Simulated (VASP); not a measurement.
# GaF (F-43m) in VASP: notebook

One crystal, GaF, is run at these levels: RPBE, revPBE, BLYP, PW91; tasks: band structure.

Program: VASP 6.6.1. These are calculated values, not measurements. Logs are shortened: lines on timing, memory, paths and dates and some standing lists are left out, and cuts for length are marked.

### Step 1. The structure

The structure is cubic, space group F-43m (No. 216). The conventional cell has a = 5.154 Å, b = 5.154 Å, c = 5.154 Å, α = 90.00°, β = 90.00°, γ = 90.00°. Ga (site symmetry -43m) has 4 F at 2.23 Å as nearest neighbours. F (site symmetry -43m) is surrounded by 4 Ga at 2.23 Å.

The cell was built by a generator and needn't be a form met in nature.

### Step 2. Band structure, RPBE

POSCAR

```
GaF
1.0
    0.0000000000      2.5769602800      2.5769602800
    2.5769602800      0.0000000000      2.5769602800
    2.5769602800      2.5769602800      0.0000000000
Ga F
1 1
Direct
    0.2500000000      0.2500000000      0.2500000000
    0.0000000000      0.0000000000      0.0000000000
```

INCAR.step1

```
SYSTEM = GaF
PREC = Accurate ; ENCUT = 520
EDIFF = 1E-6 ; ISMEAR = -1
SIGMA = 0.05 ; LREAL = .FALSE.
LASPH = .TRUE. ; NELM = 60
ALGO = Fast ; ISIF = 2
LWAVE = .FALSE. ; LCHARG = .TRUE.
GGA = RP
```

KPOINTS.step1

```
Automatic mesh
0
G
  9 9 9
  0 0 0
```

INCAR.step2

```
SYSTEM = GaF
PREC = Accurate ; ENCUT = 520
EDIFF = 1E-6 ; ISMEAR = 0
SIGMA = 0.05 ; LREAL = .FALSE.
LASPH = .TRUE. ; NELM = 60
ALGO = Fast ; ISIF = 2
LWAVE = .FALSE. ; LCHARG = .FALSE.
GGA = RP ; ICHARG = 11
```

KPOINTS.step2

```
path GXWKGLUWLK,UX
15
line-mode
reciprocal
 0.0000000000  0.0000000000  0.0000000000  G
 0.5000000000  0.0000000000  0.5000000000  X

 0.5000000000  0.0000000000  0.5000000000  X
 0.5000000000  0.2500000000  0.7500000000  W

 0.5000000000  0.2500000000  0.7500000000  W
 0.3750000000  0.3750000000  0.7500000000  K

 0.3750000000  0.3750000000  0.7500000000  K
 0.0000000000  0.0000000000  0.0000000000  G

 0.0000000000  0.0000000000  0.0000000000  G
 0.5000000000  0.5000000000  0.5000000000  L

 0.5000000000  0.5000000000  0.5000000000  L
 0.6250000000  0.2500000000  0.6250000000  U

 0.6250000000  0.2500000000  0.6250000000  U
 0.5000000000  0.2500000000  0.7500000000  W

 0.5000000000  0.2500000000  0.7500000000  W
 0.5000000000  0.5000000000  0.5000000000  L

 0.5000000000  0.5000000000  0.5000000000  L
 0.3750000000  0.3750000000  0.7500000000  K

 0.6250000000  0.2500000000  0.6250000000  U
 0.5000000000  0.0000000000  0.5000000000  X
```

Potentials or basis: VASP PAW PBE potentials, release 64 (Ga_d, F).

Launch:

```
$ cat potpaw_PBE.64/Ga_d/POTCAR potpaw_PBE.64/F/POTCAR > POTCAR
$ cp INCAR.step1 INCAR
$ cp KPOINTS.step1 KPOINTS
$ mpirun -np 1 vasp_std > vasp.out
$ cp INCAR.step2 INCAR
$ cp KPOINTS.step2 KPOINTS
$ mpirun -np 1 vasp_std > vasp.out
```

OUTCAR:

```text
SYSTEM = GaF
   PREC = Accurate
   ENCUT = 520
   EDIFF = 1E-6
   ISMEAR = 0
   LREAL = .FALSE.
   LASPH = .TRUE.
   NELM = 60
   ISIF = 2
   GGA = RP
   ICHARG = 11

 ion  position               nearest neighbor table
   1  0.250  0.250  0.250-   2 2.23   2 2.23   2 2.23   2 2.23
   2  0.000  0.000  0.000-   1 2.23   1 2.23   1 2.23   1 2.23

  LATTYP: Found a face centered cubic cell.
 ALAT       =     5.1539205600

  Lattice vectors:

 A1 = (   0.0000000000,   2.5769602800,   2.5769602800)
 A2 = (   2.5769602800,   0.0000000000,   2.5769602800)
 A3 = (   2.5769602800,   2.5769602800,   0.0000000000)

Analysis of symmetry for initial positions (statically):
=====================================================================
 Subroutine PRICEL returns:
 Original cell was already a primitive cell.

 Routine SETGRP: Setting up the symmetry group for a
 face centered cubic supercell.

 Subroutine GETGRP returns: Found 24 space group operations
 (whereof 24 operations were pure point group operations)
 out of a pool of 48 trial point group operations.

The static configuration has the point symmetry T_d .

Analysis of symmetry for dynamics (positions and initial velocities):
=====================================================================
 Subroutine PRICEL returns:
 Original cell was already a primitive cell.

 Routine SETGRP: Setting up the symmetry group for a
 face centered cubic supercell.

 Subroutine GETGRP returns: Found 24 space group operations
 (whereof 24 operations were pure point group operations)
 out of a pool of 48 trial point group operations.

The dynamic configuration has the point symmetry T_d .

 Subroutine INISYM returns: Found 24 space group operations
 (whereof 24 operations are pure point group operations),
 and found     1 'primitive' translations

----------------------------------------------------------------------------------------

                                     Primitive cell

  volume of cell :      34.2258

  direct lattice vectors                    reciprocal lattice vectors
     0.000000000  2.576960280  2.576960280    -0.194027050  0.194027050  0.194027050
     2.576960280  0.000000000  2.576960280     0.194027050 -0.194027050  0.194027050
     2.576960280  2.576960280  0.000000000     0.194027050  0.194027050 -0.194027050

  length of vectors
     3.644372178  3.644372178  3.644372178     0.336064708  0.336064708  0.336064708

  position of ions in fractional coordinates (direct lattice)
     0.250000000  0.250000000  0.250000000
     0.000000000  0.000000000  0.000000000

[... 78 lines left out ...]
   POTIM  = 0.5000    time-step for ionic-motion
   TEBEG  =    0.0;   TEEND  =   0.0 temperature during run
   PSTRESS=    0.0 pullay stress
   NELECT =      20.0000    total number of electrons
   NUPDOWN=      -1.0000    fix difference up-down
   EMIN   =  10.00;   EMAX   =-10.00  energy-range for DOS
   EFERMI =   0.00;   METHOD = LEGACY
   ISMEAR =     0;   SIGMA  =   0.05  broadening in eV -4-tet -1-fermi 0-gaus
   EFERMI_NEDOS =   21; number of points for ismear=-14 and -15
   IALGO  =     68    algorithm
   IMIX   =      4    mixing-type and parameters
     AMIX     =   0.40;   BMIX     =  1.00
     AMIX_MAG =   1.60;   BMIX_MAG =  1.00
  volume/ion in A,a.u.               =      17.11       115.48
  Fermi-wavevector in a.u.,A,eV,Ry     =   1.368675  2.586421 25.487415  1.873272
  Thomas-Fermi vector in A             =   2.494618
   LORBIT       =      0    0 simple, 1 ext, 2 COOP (PROOUT), +10 PAW based schemes
   GGA     = RP    functional components
   LHFCALC =     F    Hartree Fock is set to
   AEXX    =    0.0000 exact exchange contribution
   IVDW    =     0    specifies the selected vdW correction
   LEPSILON=     F    determine dielectric tensor
   LRPA    =     F    only Hartree local field effects (RPA)
 non-spin polarized calculation
 RMM-DIIS sequential band-by-band and
 Gauss-broadening in eV      SIGMA  =   0.05
  energy-cutoff  :      520.00
  volume of cell :       34.23
 maximum number of plane-waves:       941
 NGX is ok and might be reduce to    28

 number of electron      20.0000006 magnetization

 Free energy of the ion-electron system (eV)
  ---------------------------------------------------
  ext. energy  EPLUGINS =         0.00000000
  ---------------------------------------------------
  free energy    TOTEN  =        -5.93094893 eV

  energy without entropy =       -5.93094893  energy(sigma->0) =       -5.93094893

 E-fermi :   3.5274     XC(G=0):  -9.1560

 val. band max:        3.3018153586   @ k =   0.5000   0.0000   0.5000
 cond. band min:       4.1077794436   @ k =   0.5000   0.0000   0.5000
 fundamental gap:      0.8059640851
 Fermi energy:         3.5274224461

 k-point     1 :       0.0000    0.0000    0.0000
  band No.  band energies     occupation
      1     -21.3175      2.00000
      2     -11.2549      2.00000
      3     -11.2549      2.00000
      4     -11.2549      2.00000
      5     -11.1658      2.00000
      6     -11.1658      2.00000
      7      -2.3084      2.00000
      8      -2.3084      2.00000
      9      -2.3084      2.00000
     10      -2.0571      2.00000
     11       9.9940      0.00000
     12       9.9941      0.00000
     13       9.9941      0.00000
     14      14.7109      0.00000
[... 377 lines left out ...]
      1     -21.1716      2.00000
      2     -11.2100      2.00000
      3     -11.1920      2.00000
      4     -11.1621      2.00000
      5     -11.1496      2.00000
      6     -11.0981      2.00000
      7      -4.3168      2.00000
      8      -3.1076      2.00000
      9      -3.0470      2.00000
     10       3.2965      2.00000
     11       4.7663      0.00000
     12       8.3271      0.00000
     13       8.6008      0.00000
     14      12.0644      0.00000

 [... further k-points ...]
[... 5 lines left out ...]
  --------------------------------------------------------------------------------------
  -------------------------------------------------------------------------------------
  Total        8.1821914      8.1821914      8.1821914     -0.0000000      0.0000000      0.0000000
  in kB      383.0249327    383.0249327    383.0249327     -0.0000000      0.0000000      0.0000000
  external PRESSURE =     383.0249327 kB  Pullay stress =       0.0000000 kB

 VOLUME and BASIS-vectors are now :
 -----------------------------------------------------------------------------
  energy-cutoff  :      520.00
  volume of cell :       34.23
      direct lattice vectors                 reciprocal lattice vectors
     0.000000000  2.576960280  2.576960280    -0.194027050  0.194027050  0.194027050
     2.576960280  0.000000000  2.576960280     0.194027050 -0.194027050  0.194027050
     2.576960280  2.576960280  0.000000000     0.194027050  0.194027050 -0.194027050

 POSITION                                       TOTAL-FORCE (eV/Angst)
 -----------------------------------------------------------------------------------
      1.28848      1.28848      1.28848        -0.000000     -0.000000     -0.000000
      0.00000      0.00000      0.00000         0.000000      0.000000      0.000000
 -----------------------------------------------------------------------------------
    total drift:                                0.000001      0.000001      0.000001

  FREE ENERGIE OF THE ION-ELECTRON SYSTEM (eV)
  ---------------------------------------------------
  free  energy   TOTEN  =        -5.9309489256 eV

  energy  without entropy=       -5.9309489256  energy(sigma->0) =       -5.93094893
```

Wall time 44 s (1 thread of Intel Xeon Platinum 8488C (Sapphire Rapids), shared host); peak memory 0.2 GiB.

What came out:

| Quantity | Value |
| --- | --- |
| Band gap on the k mesh | 1.03 eV, direct |
| Band gap along the path | 0.81 eV, direct |

Levels at the corners of the path, in eV from the valence-band top:
| point | band 7 | band 8 | band 9 | band 10 | band 11 | band 12 | band 13 | band 14 |
| --- | --- | --- | --- | --- | --- | --- | --- | --- |
| Γ | -5.61 | -5.61 | -5.61 | -5.36 | 6.69 | 6.69 | 6.69 | 11.41 |
| X | -7.72 | -6.27 | -6.27 | 0.00 | 0.81 | 6.28 | 6.28 | 6.79 |
| X | -7.72 | -6.27 | -6.27 | 0.00 | 0.81 | 6.28 | 6.28 | 6.79 |
| W | -7.54 | -6.51 | -6.40 | -0.01 | 2.14 | 4.07 | 5.04 | 10.06 |
| W | -7.54 | -6.51 | -6.40 | -0.01 | 2.14 | 4.07 | 5.04 | 10.06 |
| K | -7.60 | -6.62 | -6.13 | -0.15 | 1.76 | 4.10 | 6.38 | 8.64 |
| K | -7.60 | -6.62 | -6.13 | -0.15 | 1.76 | 4.10 | 6.38 | 8.64 |
| Γ | -5.61 | -5.61 | -5.61 | -5.36 | 6.69 | 6.69 | 6.69 | 11.41 |
| Γ | -5.61 | -5.61 | -5.61 | -5.36 | 6.69 | 6.69 | 6.69 | 11.41 |
| L | -7.93 | -5.84 | -5.84 | -1.62 | 1.72 | 6.56 | 6.56 | 10.86 |
| L | -7.93 | -5.84 | -5.84 | -1.62 | 1.72 | 6.56 | 6.56 | 10.86 |
| U | -7.60 | -6.62 | -6.13 | -0.15 | 1.76 | 4.10 | 6.38 | 8.64 |
| U | -7.60 | -6.62 | -6.13 | -0.15 | 1.76 | 4.10 | 6.38 | 8.64 |
| W | -7.54 | -6.51 | -6.40 | -0.01 | 2.14 | 4.07 | 5.04 | 10.06 |
| W | -7.54 | -6.51 | -6.40 | -0.01 | 2.14 | 4.07 | 5.04 | 10.06 |
| L | -7.93 | -5.84 | -5.84 | -1.62 | 1.72 | 6.56 | 6.56 | 10.86 |
| L | -7.93 | -5.84 | -5.84 | -1.62 | 1.72 | 6.56 | 6.56 | 10.86 |
| K | -7.60 | -6.62 | -6.13 | -0.15 | 1.76 | 4.10 | 6.38 | 8.64 |
| U | -7.60 | -6.62 | -6.13 | -0.15 | 1.76 | 4.10 | 6.38 | 8.64 |
| X | -7.72 | -6.27 | -6.27 | 0.00 | 0.81 | 6.28 | 6.28 | 6.79 |

Caveat: the log is that of the step along the path at fixed density, whose energy, stress, charges and moments have no meaning; the PAW data sets were made with another functional, which shifts forces and pressure a little; the mesh misses the band edges, which the band path finds closer together. Expect the measured gap to be larger: semilocal functionals such as RPBE lack the derivative discontinuity.

(Continued in part 2 of 3.)
